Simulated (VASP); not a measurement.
Method: LDA (Ceperley-Alder, Perdew-Zunger), VASP's LDA PAW potentials (set 64) (plane waves; VASP). For the first row: Settings: 400 eV cut-off, 7×7×7 Γ-centred mesh, tetrahedra with Blöchl corrections, potentials Zn Cd Te.

```csv
system,energy (eV/atom)
ZnCdTe2 (space group R3m),-3.1113
Zn (hcp),-1.8736
Cd (hcp),-1.5195
Te (trig),-3.8022
```

The references are the elements' solids at the same level; no temperature or zero-point terms are added. Spin-orbit coupling is left out. The ZnCdTe2 cell is an ordered model of the zincblende (Zn,Cd)Te alloy, whose metal sites are normally disordered.

What is the formation energy per atom of ZnCdTe2?

The references average (1×(-1.8736) + 1×(-1.5195) + 2×(-3.8022))/4 = -2.7494 eV, so the formation energy is -3.1113 − (-2.7494) = -0.362 eV/atom.
